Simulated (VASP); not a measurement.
OSZICAR of a VASP run on CsHgF₃ (space group Pm-3m):

OSZICAR:
```
       N       E                     dE             d eps       ncg     rms          rms(c)
DAV:   1     0.337126684582E+03    0.33713E+03   -0.22724E+04   500   0.159E+03
DAV:   2     0.130361644855E+01   -0.33582E+03   -0.33001E+03   606   0.366E+02
DAV:   3    -0.191629452099E+02   -0.20467E+02   -0.20396E+02   577   0.969E+01
DAV:   4    -0.193359608157E+02   -0.17302E+00   -0.17287E+00   630   0.957E+00
DAV:   5    -0.193378223762E+02   -0.18616E-02   -0.18603E-02   590   0.867E-01    0.136E+01
RMM:   6    -0.163770340378E+02    0.29608E+01   -0.12170E+01   520   0.197E+01    0.126E+01
RMM:   7    -0.163696213771E+02    0.74127E-02   -0.10833E+00   544   0.537E+00    0.551E+00
RMM:   8    -0.163296175814E+02    0.40004E-01   -0.26549E-01   532   0.304E+00    0.307E+00
RMM:   9    -0.163317536321E+02   -0.21361E-02   -0.71059E-02   550   0.183E+00    0.342E-01
RMM:  10    -0.163335527149E+02   -0.17991E-02   -0.23397E-02   569   0.723E-01    0.275E-01
RMM:  11    -0.163333528630E+02    0.19985E-03   -0.47876E-03   545   0.448E-01    0.110E-01
RMM:  12    -0.163333809041E+02   -0.28041E-04   -0.87489E-04   586   0.137E-01    0.442E-02
RMM:  13    -0.163333849878E+02   -0.40837E-05   -0.20267E-04   552   0.685E-02    0.155E-02
RMM:  14    -0.163333830330E+02    0.19548E-05   -0.42013E-05   523   0.402E-02    0.125E-02
RMM:  15    -0.163333832211E+02   -0.18810E-06   -0.72223E-06   452   0.139E-02
   1 F= -.16333383E+02 E0= -.16333383E+02  d E =-.335595E-18
```

Problem. Which electronic solver shows in the log?

Solution. It is blocked Davidson (ALGO = Normal, or the opening steps of other solvers) and then RMM-DIIS (ALGO = Fast or VeryFast). The INCAR had ALGO = Fast.

Problem. Can the final energy be trusted as converged?

Solution. The run converged. It stopped with EDIFF = 1E-6, NELM = 100 (PBE GGA, plane waves, VASP's PBE PAW potentials (set 64)).

The structure comes from a computed database's CsHgF3 entry (Pm-3m); how it stands against other phases isn't given here. The cell was not relaxed at this level. The run is one of a series of settings (ALGO = Fast against the base run), some of them coarse on purpose.
